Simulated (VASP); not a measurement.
These are AM05 GGA, VASP's PBE PAW potentials (set 64) (plane waves; VASP) values and carry that method's errors.

Input for VASP

**KPOINTS**
```
Automatic
0
gamma
 5 5 3
```

File POSCAR:
```
Mg3Sb2
1.0
  2.2826088691  -3.9535946943   0.0000000000
  2.2826088691   3.9535946943   0.0000000000
  0.0000000000   0.0000000000   7.1833992762
Mg Sb
3 2
Cart
  0.0000000000   0.0000000000   0.0000000000
  2.2826088691   1.3178675338   4.5492958846
  2.2826088691  -1.3178675338   2.6341033916
  2.2826088691   1.3178675338   1.6063042646
  2.2826088691  -1.3178675338   5.5770950116
```

### INCAR
```
SYSTEM = Mg3Sb2
PREC = Accurate
ENCUT = 520
EDIFF = 1E-6
NELM = 100
ALGO = Normal
LREAL = .FALSE.
LASPH = .TRUE.
ISMEAR = 0
SIGMA = 0.05
GGA = AM
LMAXMIX = 4
LWAVE = .FALSE.
LCHARG = .FALSE.
IBRION = 2
ISIF = 3
NSW = 60
EDIFFG = -0.02
```

POTCAR, in this order: Mg Sb (PBE.64 set). Program: vasp_std.

The resulting files:

OSZICAR:
```
       N       E                     dE             d eps       ncg     rms          rms(c)
DAV:   1     0.482785704024E+02    0.48279E+02   -0.51965E+03   288   0.101E+03
DAV:   2    -0.116830005303E+02   -0.59962E+02   -0.54678E+02   376   0.137E+02
DAV:   3    -0.156421162401E+02   -0.39591E+01   -0.36729E+01   388   0.369E+01
DAV:   4    -0.157164675180E+02   -0.74351E-01   -0.74296E-01   344   0.532E+00
DAV:   5    -0.157175232497E+02   -0.10557E-02   -0.10556E-02   348   0.810E-01    0.414E+00
DAV:   6    -0.151940811675E+02    0.52344E+00   -0.68338E-01   316   0.384E+00    0.253E+00
DAV:   7    -0.150737984620E+02    0.12028E+00   -0.46543E-01   344   0.329E+00    0.101E+00
DAV:   8    -0.150724700059E+02    0.13285E-02   -0.25606E-02   320   0.979E-01    0.678E-02
DAV:   9    -0.150725356142E+02   -0.65608E-04   -0.78055E-04   356   0.206E-01    0.309E-02
DAV:  10    -0.150726304868E+02   -0.94873E-04   -0.15138E-04   312   0.775E-02    0.123E-02
DAV:  11    -0.150726629766E+02   -0.32490E-04   -0.48703E-05   328   0.431E-02    0.123E-02
DAV:  12    -0.150726633710E+02   -0.39447E-06   -0.35043E-06   348   0.121E-02
   1 F= -.15072663E+02 E0= -.15072149E+02  d E =-.150727E+02
       N       E                     dE             d eps       ncg     rms          rms(c)
DAV:   1    -0.150729060726E+02   -0.24310E-03   -0.31963E-03   336   0.310E-01    0.308E-02
DAV:   2    -0.150728532827E+02    0.52790E-04   -0.16293E-04   336   0.835E-02    0.187E-02
DAV:   3    -0.150728315373E+02    0.21745E-04   -0.61642E-05   360   0.398E-02    0.385E-03
DAV:   4    -0.150728309293E+02    0.60803E-06   -0.41952E-06   308   0.132E-02
   2 F= -.15072831E+02 E0= -.15072285E+02  d E =-.167558E-03
```

### OUTCAR
```
------------------------ aborting loop because EDIFF is reached ----------------------------------------
  FORCE on cell =-STRESS in cart. coord.  units (eV):
  Direction    XX          YY          ZZ          XY          YZ          ZX
  --------------------------------------------------------------------------------------
  Total        0.0302103      0.0302103     -0.0563927      0.0000000     -0.0000000      0.0000000
  in kB        0.3736239      0.3736239     -0.6974322      0.0000000     -0.0000000      0.0000000
  external PRESSURE =       0.0166052 kB  Pullay stress =       0.0000000 kB
  volume of cell :      129.55
      direct lattice vectors                 reciprocal lattice vectors
     2.283249603 -3.954704478  0.000000000     0.218986132 -0.126431697  0.000000000
     2.283249603  3.954704478  0.000000000     0.218986132  0.126431697  0.000000000
     0.000000000  0.000000000  7.173549220     0.000000000  0.000000000  0.139401009
 POSITION                                       TOTAL-FORCE (eV/Angst)
 -----------------------------------------------------------------------------------
      2.28325      3.95470      0.00000        -0.000000      0.000000      0.000000
      2.28325      1.31824      4.54264         0.000000     -0.000000     -0.001082
      2.28325     -1.31824      2.63091         0.000000      0.000000      0.001082
      2.28325      1.31824      1.60469         0.000000      0.000000      0.003171
      2.28325     -1.31824      5.56886        -0.000000     -0.000000     -0.003171
 -----------------------------------------------------------------------------------
    total drift:                                0.000000      0.000000      0.000000
  FREE ENERGIE OF THE ION-ELECTRON SYSTEM (eV)
  ---------------------------------------------------
  free  energy   TOTEN  =       -15.0728309293 eV

  energy  without entropy=      -15.0717389417  energy(sigma->0) =      -15.07228494

 reached required accuracy - stopping structural energy minimisation
```
(Selected blocks of OUTCAR.)

**CONTCAR**
```
Mg3Sb2
   1.00000000000000
     2.2832496027118823   -3.9547044776039697    0.0000000000000000
     2.2832496027118823    3.9547044776039697    0.0000000000000000
     0.0000000000000000    0.0000000000000000    7.1735492202577280
  Mg              Sb
     3     2
Direct
     0.0000000000000000    1.0000000000000000    0.0000000000000000
     0.3333330000000032    0.6666669999999968    0.6332482853004299
     0.6666669999999968    0.3333330000000032    0.3667517146995701
     0.3333330000000032    0.6666669999999968    0.2236956422518494
     0.6666669999999968    0.3333330000000032    0.7763043577481505
```

OUTCAR:
```
 val. band max:        4.5978097159   @ k =   0.0000   0.0000   0.0000

 cond. band min:       4.6601469361   @ k =   0.0000   0.4000   0.3333


 Fermi energy:         4.6069728328

 k-point     1 :       0.0000    0.0000    0.0000
  band No.  band energies     occupation
      1      -5.8588      2.00000
      2      -4.5527      2.00000
      3      -0.4452      2.00000
      4       3.3930      2.00000
      5       3.3930      2.00000
      6       4.1247      2.00000
      7       4.1247      2.00000
      8       4.5978      1.20450
      9       5.6447      0.00000
     10       5.6750      0.00000
     11       7.5220      0.00000
     12       7.5220      0.00000

 k-point     2 :       0.2000    0.0000    0.0000
  band No.  band energies     occupation
      1      -5.5864      2.00000
      2      -4.4070      2.00000
      3      -0.1031      2.00000
      4       1.6179      2.00000
      5       2.5028      2.00000
      6       2.8033      2.00000
      7       4.0379      2.00000
      8       4.1418      2.00000
      9       5.9123      0.00000
     10       6.8384      0.00000
     11       7.4652      0.00000
     12       7.8361      0.00000

 k-point     3 :       0.4000    0.0000    0.0000
  band No.  band energies     occupation
      1      -4.9349      2.00000
      2      -4.2553      2.00000
      3       0.0012      2.00000
      4       0.8627      2.00000
      5       0.9805      2.00000
      6       2.2405      2.00000
      7       2.7644      2.00000
      8       3.6957      2.00000
      9       4.9643      0.00000
     10       6.5286      0.00000
     11       6.7993      0.00000
     12       7.3669      0.00000

 k-point     4 :       0.2000    0.2000    0.0000
  band No.  band energies     occupation
      1      -5.1105      2.00000
      2      -4.2483      2.00000
      3       0.4974      2.00000
      4       0.8365      2.00000
      5       0.8866      2.00000
      6       2.1387      2.00000
...
```

Unless said otherwise, spin-orbit coupling is left out, though it shifts the bands of the heavy elements here.

The compound is Mg3Sb2 in the a-la2o3 structure. This run relaxes it. Symmetry was kept, so distortions that lower it aren't found. The start is the result of an earlier pass.
